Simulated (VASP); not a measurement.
Band gaps of Pb₂SeS (space group P4/mmm) from VASP (PAW), without and with spin-orbit coupling. Semilocal levels are at their own relaxed cell, hybrids and mBJ at PBE's; 0.00 means no gap at that level.  Unless said otherwise, spin-orbit coupling is left out, though it shifts the bands of the heavy elements here.

The cell of the LDA run:

```xyz
4
Lattice="4.2016 0.0000 0.0000 0.0000 4.2016 0.0000 0.0000 0.0000 5.9730" Properties=species:S:1:pos:R:3 pbc="T T T"
Pb     0.0000     0.0000     0.0000
Pb     2.1008     2.1008     2.9865
Se     2.1008     2.1008     0.0000
S      0.0000     0.0000     2.9865
```

```
level  gap without SOC (eV)  gap with SOC (eV)  shift (eV)
-----  --------------------  -----------------  ----------
LDA                    0.06                  ?           ?
```

Q: What belongs in the gaps?

A: 
- LDA, gap with SOC (eV): 0.20
- LDA, shift (eV): +0.14

The shift compares the sizes of the gaps, not the order of the bands. In lead chalcogenides spin-orbit coupling lowers the conduction edge (Pb 6p), so a gap this small can close and reopen with its band edges swapped. The larger gap with the coupling likely is such an inverted one, not a widened normal gap.

Only levels that ran to the end are used. Left out are those held back, those with too coarse a band path, GW runs whose mesh misses a band edge, hybrids' fits of cells that aren't cubic and levels without matching references; a question may draw on a part of the rest.

The structure comes from a computed database's Pb2SeS entry (P4/mmm); how it stands against other phases isn't given here. It was relaxed first, which changed the volume by -6 %. Symmetry was kept, so distortions that lower it aren't found.
